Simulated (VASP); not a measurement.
# CaSe: band edges against strain on one scale

CaSe, interface, 32 atoms in the cell. PBE, strained superlattice; PAW potentials Se, Ca_sv (PBE set).

Units of each material: 4; Strain of each half: 0.01.

## Input

INCAR.step1:
```
PREC     = Accurate       # precision mode
ENCUT    = 400            # plane-wave cutoff, eV
EDIFF    = 1E-7           # SCF threshold, eV
ISMEAR   = 0              # smearing method
SIGMA    = 0.05           # smearing width, eV
ALGO     = Normal         # electronic algorithm
LREAL    = F              # projectors in reciprocal space
LASPH    = T              # aspherical terms in the spheres
NELM     = 100            # most SCF steps
LWAVE    = F              # write WAVECAR
LCHARG   = F              # write CHGCAR
IBRION   = 2              # ionic algorithm
NSW      = 30             # ionic steps
ISIF     = 3              # what is computed and relaxed
EDIFFG   = -0.005         # ionic threshold
KPAR     = 4             
```

INCAR.step2, as INCAR.step1 but for:
```
- ENCUT = 400
- EDIFF = 1E-7
- IBRION = 2
- NSW = 30
- ISIF = 3
- EDIFFG = -0.005
+ ENCUT = 340
+ EDIFF = 1E-6
+ LVHAR = T
```

INCAR.step4, as INCAR.step2 but for:
```
+ NCORE = 1
```

KPOINTS.step1:
```
k-points
0
Gamma
  7 7 7
```

KPOINTS.step2:
```
k-points
0
Gamma
  6 6 4
```

KPOINTS.step4:
```
k-points
0
Gamma
  6 6 1
```

POSCAR.step1:
```
CaSe
1.0
    0.0000000000      2.9560000000      2.9560000000
    2.9560000000      0.0000000000      2.9560000000
    2.9560000000      2.9560000000      0.0000000000
Se Ca
1 1
Direct
    0.5000000000      0.5000000000      0.5000000000
    0.0000000000      0.0000000000      0.0000000000
```

POSCAR.step2:
```
CaSe
1.0
    4.2172030508      0.0000000000      0.0000000000
    0.0000000000      4.2172030508      0.0000000000
    0.0000000000      0.0000000000      5.9043854923
Se Ca
2 2
Direct
    0.5000000000      0.5000000000      0.0000000000
    0.0000000000      0.0000000000      0.5000000000
    0.0000000000      0.0000000000      0.0000000000
    0.5000000000      0.5000000000      0.5000000000
```

POSCAR.step3:
```
CaSe
1.0
    4.2172030508      0.0000000000      0.0000000000
    0.0000000000      4.2172030508      0.0000000000
    0.0000000000      0.0000000000      6.0236660073
Se Ca
2 2
Direct
    0.5000000000      0.5000000000      0.0000000000
    0.0000000000      0.0000000000      0.5000000000
    0.0000000000      0.0000000000      0.0000000000
    0.5000000000      0.5000000000      0.5000000000
```

POSCAR.step4:
```
CaSe
1.0
    4.2172030508      0.0000000000      0.0000000000
    0.0000000000      4.2172030508      0.0000000000
    0.0000000000      0.0000000000     47.7122059984
Se Ca
16 16
Direct
    0.5000000000      0.5000000000      0.0000000000
    0.0000000000      0.0000000000      0.0618750000
    0.5000000000      0.5000000000      0.1237500000
    0.0000000000      0.0000000000      0.1856250000
    0.5000000000      0.5000000000      0.2475000000
    0.0000000000      0.0000000000      0.3093750000
    0.5000000000      0.5000000000      0.3712500000
    0.0000000000      0.0000000000      0.4331250000
    0.5000000000      0.5000000000      0.4950000000
    0.0000000000      0.0000000000      0.5581250000
    0.5000000000      0.5000000000      0.6212500000
    0.0000000000      0.0000000000      0.6843750000
    0.5000000000      0.5000000000      0.7475000000
    0.0000000000      0.0000000000      0.8106250000
    0.5000000000      0.5000000000      0.8737500000
    0.0000000000      0.0000000000      0.9368750000
    0.0000000000      0.0000000000      0.0000000000
    0.5000000000      0.5000000000      0.0618750000
    0.0000000000      0.0000000000      0.1237500000
    0.5000000000      0.5000000000      0.1856250000
    0.0000000000      0.0000000000      0.2475000000
    0.5000000000      0.5000000000      0.3093750000
    0.0000000000      0.0000000000      0.3712500000
    0.5000000000      0.5000000000      0.4331250000
    0.0000000000      0.0000000000      0.4950000000
    0.5000000000      0.5000000000      0.5581250000
    0.0000000000      0.0000000000      0.6212500000
    0.5000000000      0.5000000000      0.6843750000
    0.0000000000      0.0000000000      0.7475000000
    0.5000000000      0.5000000000      0.8106250000
    0.0000000000      0.0000000000      0.8737500000
    0.5000000000      0.5000000000      0.9368750000
```

Commands (each step's output is kept before the next begins):
```
cat potpaw_PBE.64/Se/POTCAR potpaw_PBE.64/Ca_sv/POTCAR > POTCAR
cp INCAR.step1 INCAR
cp KPOINTS.step1 KPOINTS
cp POSCAR.step1 POSCAR
mpirun -np 4 vasp_std > vasp.out
rm WAVECAR CHG
cp INCAR.step2 INCAR
cp KPOINTS.step2 KPOINTS
cp POSCAR.step2 POSCAR
mpirun -np 4 vasp_std > vasp.out
rm WAVECAR CHG
cp POSCAR.step3 POSCAR
mpirun -np 4 vasp_std > vasp.out
rm WAVECAR CHG
cp INCAR.step4 INCAR
cp KPOINTS.step4 KPOINTS
cp POSCAR.step4 POSCAR
mpirun -np 4 vasp_std > vasp.out
```

## Result

- Valence top per relative strain along the stack (eV): -0.10
- Conduction bottom per relative strain (eV): 2.31
- Valence top by core potentials (eV): -0.11

Limits: the edges are the highest filled and the lowest empty level on the mesh run, without spin-orbit coupling; the atoms keep their relative places in the strained layers; where strain splits an edge, another branch can lead in the pressed half than in the stretched one.

VASP 6.6.1 took 255 s on 4 cores (AMD EPYC 9R45 (Zen 5)), a shared host.
